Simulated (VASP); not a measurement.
Level of theory: PBE GGA, VASP's PBE PAW potentials (set 64) (plane waves; VASP).

A VASP calculation is set up with these files.

File KPOINTS:
```
Automatic mesh
0
Gamma
7 7 4
0 0 0
```

POSCAR:
```
SnSe2
1.0
  1.9050000000  -3.2995570000   0.0000000000
  1.9050000000   3.2995570000   0.0000000000
  0.0000000000   0.0000000000   6.1400000000
Sn Se
1 2
Cart
  0.0000000000   0.0000000000   0.0000000000
  1.9050000000   1.0998545330   1.5350000000
  1.9050000000  -1.0998545330   4.6050000000
```

INCAR:
```
LCHARG = .False.
ENCUT = 300   # plane-wave cut-off (eV)
LMAXMIX = 4
ALGO = Normal
PREC = Accurate
EDIFF = 1E-8
LREAL = .False.
ISIF = 2   # forces and stress, cell fixed
LEPSILON = .True.
LASPH = .True.   # aspherical one-centre terms
GGA = PE   # PBE
SYSTEM = SnSe2
LWAVE = .False.
ISMEAR = -1   # Fermi-Dirac
NSW = 1
NELM = 100   # most electronic steps
IBRION = 8
SIGMA = 0.05   # width (eV)
```

POTCAR, in this order: Sn_d Se (PBE.64 set). Program: vasp_std.

The run wrote:

### OUTCAR
```
 ion  position               nearest neighbor table
   1  0.000  0.000  0.000-   2 2.68   3 2.68   3 2.68   2 2.68   3 2.68   2 2.68
   2  0.333  0.667  0.250-   1 2.68   1 2.68   1 2.68
   3  0.667  0.333  0.750-   1 2.68   1 2.68   1 2.68
  LATTYP: Found a hexagonal cell.
 ALAT       =     3.8100001832
 C/A-ratio  =     1.6115484789
 Subroutine PRICEL returns:
 Original cell was already a primitive cell.
 Subroutine GETGRP returns: Found 12 space group operations
The static configuration has the point symmetry D_3d.
The dynamic configuration has the point symmetry D_3d.
 Subroutine INISYM returns: Found 12 space group operations
 Subroutine IBZKPT returns following result:
 Found     28 irreducible k-points:

 Following reciprocal coordinates:
            Coordinates               Weight
  0.000000  0.000000  0.000000      1.000000
  0.142857 -0.000000  0.000000      6.000000
  0.285714 -0.000000  0.000000      6.000000
  0.428571 -0.000000  0.000000      6.000000
  0.142857  0.142857  0.000000      6.000000
  0.285714  0.142857  0.000000     12.000000
  0.428571  0.142857  0.000000      6.000000
...
```

### OSZICAR
```
...
RMM:  11    -0.254968744689E+01   -0.75391E-05   -0.32222E-06  4206   0.883E-04    0.560E-05
RMM:  12    -0.254968784212E+01   -0.39522E-06    0.18658E-07  3775   0.464E-04    0.358E-05
RMM:  13    -0.254968812656E+01   -0.28444E-06   -0.38338E-07  3138   0.314E-04    0.108E-05
RMM:  14    -0.254968809056E+01    0.36001E-07    0.89860E-07  2797   0.265E-04    0.249E-06
 Linear response to external field, progress :
  Direction:   3
       N       E                     dE             d eps       ncg     rms          rms(c)
RMM:   1    -0.115712374114E+01   -0.11571E+01   -0.19750E+00  1378   0.100E+01
RMM:   2    -0.232652508562E+01   -0.11694E+01   -0.31955E-01  1775   0.241E+00    0.289E+00
RMM:   3    -0.183785055346E+01    0.48867E+00   -0.69828E-01  1640   0.309E+00    0.935E-01
RMM:   4    -0.185931970816E+01   -0.21469E-01   -0.13004E-01  1746   0.132E+00    0.558E-01
RMM:   5    -0.190663696040E+01   -0.47317E-01   -0.20838E-02  1644   0.778E-01    0.164E-01
RMM:   6    -0.191101837377E+01   -0.43814E-02   -0.31308E-03  1842   0.268E-01    0.658E-02
RMM:   7    -0.191879339282E+01   -0.77750E-02   -0.42241E-04  1770   0.111E-01    0.178E-02
RMM:   8    -0.191901130360E+01   -0.21791E-03   -0.27069E-05  1881   0.297E-02    0.106E-02
RMM:   9    -0.191932320313E+01   -0.31190E-03   -0.10515E-05  1616   0.159E-02    0.226E-03
RMM:  10    -0.191930284125E+01    0.20362E-04    0.94262E-06  1814   0.537E-03    0.961E-04
RMM:  11    -0.191931527387E+01   -0.12433E-04    0.11352E-05  1761   0.227E-03    0.173E-04
RMM:  12    -0.191931230684E+01    0.29670E-05    0.33886E-06  1910   0.920E-04    0.116E-04
RMM:  13    -0.191931234735E+01   -0.40511E-07    0.21949E-06  1632   0.395E-04    0.337E-05
RMM:  14    -0.191931170262E+01    0.64473E-06   -0.10344E-06  1276   0.252E-04    0.272E-05
RMM:  15    -0.191931131090E+01    0.39172E-06   -0.17282E-07   935   0.207E-04    0.153E-05
RMM:  16    -0.191931110675E+01    0.20415E-06   -0.23694E-07   798   0.204E-04    0.505E-06
 Linear response DOF=           4
 Linear response progress:
  Degree of freedom:   1/  4
       N       E                     dE             d eps       ncg     rms          rms(c)
RMM:   1    -0.207096723636E+00   -0.20710E+00    0.83122E-01  2480   0.148E+01
RMM:   2    -0.212426815717E+00   -0.53301E-02   -0.13580E-02  3674   0.960E-01    0.745E-02
RMM:   3    -0.212218862043E+00    0.20795E-03   -0.74516E-04  3953   0.226E-01    0.414E-02
RMM:   4    -0.211911118544E+00    0.30774E-03   -0.72191E-05  4039   0.708E-02    0.168E-02
RMM:   5    -0.211790255808E+00    0.12086E-03   -0.13570E-05  4051   0.271E-02    0.522E-03
RMM:   6    -0.211791690576E+00   -0.14348E-05   -0.13704E-06  4108   0.906E-03    0.113E-03
RMM:   7    -0.211797360366E+00   -0.56698E-05   -0.56662E-07  4273   0.352E-03    0.192E-04
RMM:   8    -0.211798740281E+00   -0.13799E-05   -0.49417E-08  4268   0.136E-03    0.640E-05
RMM:   9    -0.211798936144E+00   -0.19586E-06    0.14722E-08  4240   0.654E-04    0.318E-05
RMM:  10    -0.211798528602E+00    0.40754E-06    0.12362E-07  4381   0.359E-04    0.109E-05
RMM:  11    -0.211798356892E+00    0.17171E-06    0.89874E-08  4532   0.220E-04    0.497E-06
RMM:  12    -0.211798285949E+00    0.70943E-07    0.42087E-08  4564   0.146E-04    0.215E-06
RMM:  13    -0.211798245205E+00    0.40744E-07    0.12617E-08  4547   0.108E-04    0.763E-07
RMM:  14    -0.211798249072E+00   -0.38666E-08    0.46461E-09  4455   0.873E-05    0.119E-06
 Linear response progress:
  Degree of freedom:   2/  4
       N       E                     dE             d eps       ncg     rms          rms(c)
RMM:   1    -0.221580175377E+00   -0.22158E+00    0.90845E-01  1191   0.155E+01
RMM:   2    -0.225722546086E+00   -0.41424E-02   -0.15588E-02  1709   0.960E-01    0.116E-01
RMM:   3    -0.224694689185E+00    0.10279E-02   -0.10780E-03  1781   0.255E-01    0.670E-02
RMM:   4    -0.223971442410E+00    0.72325E-03   -0.25254E-04  1787   0.101E-01    0.301E-02
RMM:   5    -0.223580228724E+00    0.39121E-03   -0.96569E-05  1842   0.648E-02    0.802E-03
RMM:   6    -0.223583355735E+00   -0.31270E-05   -0.11484E-05  1916   0.206E-02    0.425E-03
RMM:   7    -0.223632092575E+00   -0.48737E-04   -0.26422E-06  1810   0.990E-03    0.113E-03
RMM:   8    -0.223626190998E+00    0.59016E-05   -0.35759E-07  1809   0.394E-03    0.720E-04
RMM:   9    -0.223632687813E+00   -0.64968E-05   -0.91649E-08  1818   0.175E-03    0.151E-04
RMM:  10    -0.223631134349E+00    0.15535E-05   -0.10343E-07  1952   0.727E-04    0.448E-05
RMM:  11    -0.223631785673E+00   -0.65132E-06   -0.10761E-07  1815   0.314E-04    0.140E-05
RMM:  12    -0.223631645001E+00    0.14067E-06   -0.56536E-08  1986   0.176E-04    0.575E-06
RMM:  13    -0.223631694255E+00   -0.49254E-07   -0.62716E-08  1999   0.114E-04    0.196E-06
RMM:  14    -0.223631706039E+00   -0.11785E-07   -0.14476E-08  2037   0.917E-05    0.166E-06
RMM:  15    -0.223631725478E+00   -0.19439E-07   -0.40570E-08  1994   0.818E-05    0.610E-07
RMM:  16    -0.223631727101E+00   -0.16225E-08    0.10134E-08  1746   0.776E-05    0.406E-07
 Linear response progress:
  Degree of freedom:   3/  4
       N       E                     dE             d eps       ncg     rms          rms(c)
RMM:   1    -0.807902241472E-01   -0.80790E-01    0.59101E-02  7380   0.162E+00
RMM:   2    -0.796701302655E-01    0.11201E-02   -0.24483E-03  5622   0.323E-01    0.900E-02
RMM:   3    -0.799820020123E-01   -0.31187E-03   -0.30433E-04  6468   0.973E-02    0.470E-02
RMM:   4    -0.803693748925E-01   -0.38737E-03   -0.64763E-05  6547   0.548E-02    0.795E-03
RMM:   5    -0.803925623676E-01   -0.23187E-04    0.27918E-06  7020   0.151E-02    0.402E-03
RMM:   6    -0.803842556144E-01    0.83068E-05   -0.90966E-06  6676   0.412E-03    0.151E-03
RMM:   7    -0.803873596611E-01   -0.31040E-05   -0.63385E-06  6882   0.151E-03    0.472E-04
RMM:   8    -0.803880522894E-01   -0.69263E-06    0.13560E-06  6856   0.556E-04    0.907E-05
RMM:   9    -0.803877765002E-01    0.27579E-06    0.28861E-07  6980   0.211E-04    0.111E-05
RMM:  10    -0.803877683798E-01    0.81204E-08   -0.40831E-08  7541   0.103E-04    0.463E-06
 Linear response progress:
  Degree of freedom:   4/  4
       N       E                     dE             d eps       ncg     rms          rms(c)
RMM:   1    -0.997272435611E-01   -0.99727E-01    0.67632E-02  2044   0.171E+00
RMM:   2    -0.979160772189E-01    0.18112E-02   -0.27979E-03  1663   0.293E-01    0.950E-02
RMM:   3    -0.978337691356E-01    0.82308E-04   -0.29625E-04  1803   0.947E-02    0.473E-02
RMM:   4    -0.978744251771E-01   -0.40656E-04   -0.72460E-05  1822   0.533E-02    0.189E-02
RMM:   5    -0.979201331059E-01   -0.45708E-04   -0.15905E-05  1831   0.263E-02    0.578E-03
RMM:   6    -0.979219636072E-01   -0.18305E-05   -0.14700E-06  1771   0.778E-03    0.185E-03
RMM:   7    -0.979230871194E-01   -0.11235E-05   -0.18005E-07  1780   0.258E-03    0.603E-04
RMM:   8    -0.979228887784E-01    0.19834E-06   -0.41051E-08  1744   0.105E-03    0.160E-04
RMM:   9    -0.979231319048E-01   -0.24313E-06   -0.27878E-08  1791   0.417E-04    0.673E-05
RMM:  10    -0.979229840234E-01    0.14788E-06   -0.10659E-07  1933   0.163E-04    0.203E-05
RMM:  11    -0.979229786245E-01    0.53989E-08   -0.11279E-07  1930   0.974E-05    0.835E-06
RMM:  12    -0.979230016126E-01   -0.22988E-07   -0.18714E-08  1917   0.759E-05    0.152E-06
RMM:  13    -0.979230050206E-01   -0.34080E-08   -0.14506E-08  1954   0.654E-05    0.729E-07
 Linear response finished
```

OUTCAR:
```
------------------------ aborting loop because EDIFF is reached ----------------------------------------

 HEAD OF MICROSCOPIC STATIC DIELECTRIC TENSOR (INDEPENDENT PARTICLE, excluding Hartree and local field effects)
 ------------------------------------------------------
          12.742742     0.000000     0.000000
          -0.000000    12.742744    -0.000000
           0.000000     0.000000    11.972498
 ------------------------------------------------------

 MACROSCOPIC STATIC DIELECTRIC TENSOR (including local field effects in DFT)
 ------------------------------------------------------
          12.112437     0.000000    -0.000000
           0.000000    12.112439     0.000000
           0.000000     0.000000     9.436118
 ------------------------------------------------------

 PIEZOELECTRIC TENSOR (including local field effects)  for field in x, y, z        (e  Angst)
          XX          YY          ZZ          XY          YZ          ZX
  --------------------------------------------------------------------------------
  x     0.00000     0.00000     0.00000     0.00000     0.00000     0.00000
  y     0.00000     0.00000     0.00000     0.00000     0.00000     0.00000
  z     0.00000     0.00000     0.00000     0.00000     0.00000     0.00000

 PIEZOELECTRIC TENSOR (including local field effects)  for field in x, y, z        (C/m^2)
          XX          YY          ZZ          XY          YZ          ZX
  --------------------------------------------------------------------------------
  x     0.00000     0.00000     0.00000     0.00000     0.00000     0.00000
  y     0.00000     0.00000     0.00000     0.00000     0.00000     0.00000
  z     0.00000     0.00000     0.00000     0.00000     0.00000     0.00000

 BORN EFFECTIVE CHARGES (including local field effects) (in |e|, cummulative output)
 ---------------------------------------------------------------------------------
 ion    1
    1     5.16334     0.00000     0.00000
    2     0.00000     5.16334     0.00000
    3     0.00000     0.00000     1.86951
 ion    2
    1    -2.58167     0.00000     0.00000
    2     0.00000    -2.58167     0.00000
    3    -0.00000     0.00000    -0.93475
 ion    3
    1    -2.58167     0.00000     0.00000
    2     0.00000    -2.58167     0.00000
    3    -0.00000     0.00000    -0.93475

   1 f  =    7.688921 THz    48.310917 2PiTHz  256.474805 cm-1    31.798809 meV
             X         Y         Z           dx          dy          dz
      0.000000  0.000000  0.000000     0.000000    0.000000   -0.755519
      1.905000  1.099855  1.535000     0.000000    0.000000    0.463245
      1.905000 -1.099855  4.605000    -0.000000   -0.000000    0.463245

   2 f  =    5.793905 THz    36.404176 2PiTHz  193.263851 cm-1    23.961653 meV
             X         Y         Z           dx          dy          dz
      0.000000  0.000000  0.000000     0.000000    0.000000   -0.000000
      1.905000  1.099855  1.535000     0.000000    0.000000    0.707107
      1.905000 -1.099855  4.605000    -0.000000   -0.000000   -0.707107

   3 f  =    4.887386 THz    30.708352 2PiTHz  163.025648 cm-1    20.212595 meV
             X         Y         Z           dx          dy          dz
      0.000000  0.000000  0.000000     0.000000    0.755160   -0.000000
      1.905000  1.099855  1.535000    -0.000000   -0.463537   -0.000000
      1.905000 -1.099855  4.605000    -0.000000   -0.463537   -0.000000

   4 f  =    4.887386 THz    30.708350 2PiTHz  163.025637 cm-1    20.212594 meV
             X         Y         Z           dx          dy          dz
      0.000000  0.000000  0.000000    -0.755160    0.000000   -0.000000
      1.905000  1.099855  1.535000     0.463537   -0.000000    0.000000
      1.905000 -1.099855  4.605000     0.463537   -0.000000   -0.000000

   5 f  =    3.913578 THz    24.589738 2PiTHz  130.542925 cm-1    16.185253 meV
             X         Y         Z           dx          dy          dz
      0.000000  0.000000  0.000000    -0.000000    0.000000    0.000000
      1.905000  1.099855  1.535000     0.000000   -0.707107    0.000000
      1.905000 -1.099855  4.605000    -0.000000    0.707107    0.000000

   6 f  =    3.913578 THz    24.589737 2PiTHz  130.542916 cm-1    16.185252 meV
             X         Y         Z           dx          dy          dz
      0.000000  0.000000  0.000000    -0.000000   -0.000000   -0.000000
      1.905000  1.099855  1.535000    -0.707107   -0.000000    0.000000
      1.905000 -1.099855  4.605000     0.707107    0.000000   -0.000000

   7 f/i=    0.000486 THz     0.003055 2PiTHz    0.016217 cm-1     0.002011 meV
             X         Y         Z           dx          dy          dz
      0.000000  0.000000  0.000000     0.000000   -0.000000   -0.655127
      1.905000  1.099855  1.535000     0.000000   -0.000000   -0.534232
      1.905000 -1.099855  4.605000     0.000000   -0.000000   -0.534232

   8 f/i=    0.002980 THz     0.018724 2PiTHz    0.099402 cm-1     0.012324 meV
             X         Y         Z           dx          dy          dz
      0.000000  0.000000  0.000000     0.655538   -0.001643    0.000000
      1.905000  1.099855  1.535000     0.533977   -0.001338    0.000000
      1.905000 -1.099855  4.605000     0.533977   -0.001338    0.000000

   9 f/i=    0.002980 THz     0.018724 2PiTHz    0.099402 cm-1     0.012324 meV
             X         Y         Z           dx          dy          dz
      0.000000  0.000000  0.000000    -0.001643   -0.655538    0.000000
      1.905000  1.099855  1.535000    -0.001338   -0.533977    0.000000
      1.905000 -1.099855  4.605000    -0.001338   -0.533977    0.000000

 MACROSCOPIC STATIC DIELECTRIC TENSOR IONIC CONTRIBUTION
 ------------------------------------------------------
           9.438535    -0.000000     0.000000
          -0.000000     9.438536     0.000000
           0.000000     0.000000     0.499836
 ------------------------------------------------------

 ELASTIC MODULI CONTR FROM IONIC RELAXATION (kBar)
 Direction    XX          YY          ZZ          XY          YZ          ZX
 --------------------------------------------------------------------------------
 XX        -232.4990   -191.7307   -410.5611      0.0000    -72.1452      0.0000
...
```
(Selected blocks of OUTCAR.)

At this cut-off the stress carries a Pulay error, which pulls relaxed volumes low. The dielectric response may not be converged in the k-mesh; for small gaps it tends to come out too large. Tensors are in the Cartesian frame of the cell as typed.

The structure is a typed SnSe2 crystal (P-3m1). Neither the cell nor the atomic positions were relaxed at this level: each Se atom still feels a force of 0.73 eV/Å along z, so the phonon frequencies and the ionic contributions are not those of the equilibrium structure. The run is one of a series of settings (EDIFF = 1E-8, IBRION = 8, LEPSILON = .TRUE., NSW = 1 against the base run), some of them coarse on purpose.
